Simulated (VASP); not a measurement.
Elastic constants (GPa) of a crystal from VASP with PBEsol GGA, VASP's PBE PAW potentials (set 64):

```json
[
 {"": "xx", "xx": "9.8", "yy": "8.0", "zz": "8.0", "yz": "0.0", "xz": "0.0", "xy": "0.0"},
 {"": "yy", "xx": "8.0", "yy": "9.8", "zz": "8.0", "yz": "0.0", "xz": "0.0", "xy": "0.0"},
 {"": "zz", "xx": "8.0", "yy": "8.0", "zz": "9.8", "yz": "0.0", "xz": "0.0", "xy": "0.0"},
 {"": "yz", "xx": "0.0", "yy": "0.0", "zz": "0.0", "yz": "7.8", "xz": "0.0", "xy": "0.0"},
 {"": "xz", "xx": "0.0", "yy": "0.0", "zz": "0.0", "yz": "0.0", "xz": "7.8", "xy": "0.0"},
 {"": "xy", "xx": "0.0", "yy": "0.0", "zz": "0.0", "yz": "0.0", "xz": "0.0", "xy": "7.8"}
]
```

Finite-difference elastic constants of metals are sensitive to mesh and smearing; these come from a single setting (11×11×11 k-points, 0.1 eV Methfessel–Paxton smearing), so the soft shear constants may not be converged.

Problem. Work out the Voigt, Reuss and Hill moduli, Young's modulus and Poisson's ratio.

Solution. All eigenvalues are positive (smallest 1.8 GPa), so the crystal is elastically stable. K_V = (C11+C22+C33+2(C12+C13+C23))/9 = (29.4 + 2×24.0)/9 = 8.6 GPa; G_V = (29.4 − 24.0 + 3×23.4)/15 = 5.0 GPa. From the compliances, K_R = 8.6 GPa and G_R = 1.9 GPa. Hill: K = 8.6 GPa, G = 3.5 GPa, E = 9KG/(3K+G) = 9.2 GPa, ν = (3K−2G)/(2(3K+G)) = 0.322. K/G = 2.47, above Pugh's 1.75; universal anisotropy A^U = 8.14.

Problem. With a density of 1.08 g/cm³, what are the mean sound speeds?

Solution. v_l = √((K+4G/3)/ρ) = 3.50 km/s and v_t = √(G/ρ) = 1.80 km/s. The crystal is Na (bcc), cubic.

The compound is Na in the bcc structure. It was relaxed first, which changed the volume by -8 %, but a pressure of 0.2 GPa remained, so the cell is slightly compressed and the constants are not quite those at zero pressure.
